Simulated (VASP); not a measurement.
These are r2SCAN+rVV10, VASP's PBE PAW potentials (set 64) (plane waves; VASP) values and carry that method's errors.

The input files of a VASP run:

KPOINTS:
```
Automatic mesh
0
Gamma
10 10 10
0 0 0
```

**INCAR**
```
ALGO = Normal
BPARAM = 11.95
CPARAM = 0.0093
EDIFF = 1E-6
EDIFFG = -0.01
ENCUT = 400
IBRION = 2
ISIF = 3
ISMEAR = 1
LASPH = .TRUE.
LCHARG = .FALSE.
LMAXMIX = 6
LMIXTAU = .TRUE.
LREAL = .FALSE.
LUSE_VDW = .TRUE.
LWAVE = .FALSE.
METAGGA = R2SCAN
NELM = 100
NSW = 60
PREC = Accurate
SIGMA = 0.1
SYSTEM = HgS
```

### POSCAR
```
HgS
1
    0.0000000000     2.9542243154     2.9542243154
    2.9542243154     0.0000000000     2.9542243154
    2.9542243154     2.9542243154     0.0000000000
Hg S
1 1
Direct
  0.0000000000   0.0000000000   0.0000000000
  0.2500000000   0.2500000000   0.2500000000
```

POTCAR, in this order: Hg S (PBE.64 set). Program: vasp_std.

Problem. What will the output report for the number of irreducible k-points (NKPTS), number of bands (NBANDS), largest plane-wave count, number of space-group operations, FFT grid (NGX, NGY, NGZ)?

Solution. 
| Item | Result |
|---|---|
| number of irreducible k-points (NKPTS) | 47 |
| number of bands (NBANDS) | 13 |
| largest plane-wave count | 960 |
| number of space-group operations | 24 |
| FFT grid (NGX, NGY, NGZ) | 28 × 28 × 28 |

The structure comes from a measured HgS entry (F-43m) of the Crystallography Open Database, whose conditions weren't checked. It was relaxed first. The start is the result of an earlier pass.
